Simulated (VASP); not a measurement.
Data:

```
CdSe
1.0
    2.19221    -3.79702     0.00000
    2.19221     3.79702     0.00000
    0.00000     0.00000     7.13745
Cd Se
2 2
Direct
  0.66667   0.33333   0.50010
  0.33333   0.66667   0.00010
  0.63245   0.29912   0.87590
  0.33333   0.66667   0.37590
```

Method: PBE GGA, VASP's PBE PAW potentials (set 64) (plane waves; VASP). Settings: 480 eV cut-off, 6×6×4 Γ-centred mesh, Gaussian smearing of 0.050 eV, potentials Cd Se.

Task: What does the run give for the energy per atom (σ→0), largest force, band gap (on the k-mesh) with the smallest direct gap where there is one?

Result: 
```yaml
band gap (on the k-mesh): 0.53 eV
smallest direct gap (on the k-mesh): 0.53 eV
energy per atom (σ→0): -2.734 eV/atom
largest_force: 0.743 eV/Å
```

The absolute energy has meaning only against runs of the same code, potentials and settings.

The compound is CdSe in the wurtzite structure. This cell was strained or had an atom moved on purpose.
